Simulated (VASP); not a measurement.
VASP runs on BeTe (zinc blende) share one base input (PBE GGA, plane waves, VASP's PBE PAW potentials (set 64)) and change the settings named in each case.

POSCAR:
```
BeTe
2.8150
  0.0000000000   1.0000000000   1.0000000000
  1.0000000000   0.0000000000   1.0000000000
  1.0000000000   1.0000000000   0.0000000000
Be Te
1 1
direct
  0.0000000000   0.0000000000   0.0000000000
  0.2500000000   0.2500000000   0.2500000000
```

**KPOINTS**
```
Automatic
0
gamma
7 7 7
0 0 0
```

INCAR:
```
ALGO = Normal
EDIFF = 1E-6
ENCUT = 400
GGA = PE
ISIF = 2
ISMEAR = 0
LASPH = T
LCHARG = F
LMAXMIX = 4
LREAL = F
LWAVE = F
NELM = 100
PREC = Accurate
SIGMA = 0.05
SYSTEM = BeTe
```

POTCAR, in this order: Be Te (PBE.64 set). Program: vasp_std.

| change | E(σ→0) (eV/atom) | pressure (GPa) |
|---|---|---|
| base run | -3.8096 | 1.20 |
| ENCUT = 520, POTCAR Be_sv Te (PBE.64 set) | -3.8091 | 1.19 |
| ENCUT = 520, POTCAR Be Te_GW (PBE.64 set) | -3.8139 | 1.14 |
| ENCUT = 520 | -3.8099 | 1.21 |
| ENCUT = 800 | -3.8100 | 1.21 |
 Energies of different potentials or functionals have different zeros.

The compound is BeTe in the zinc blende structure. The cell was not relaxed at this level.
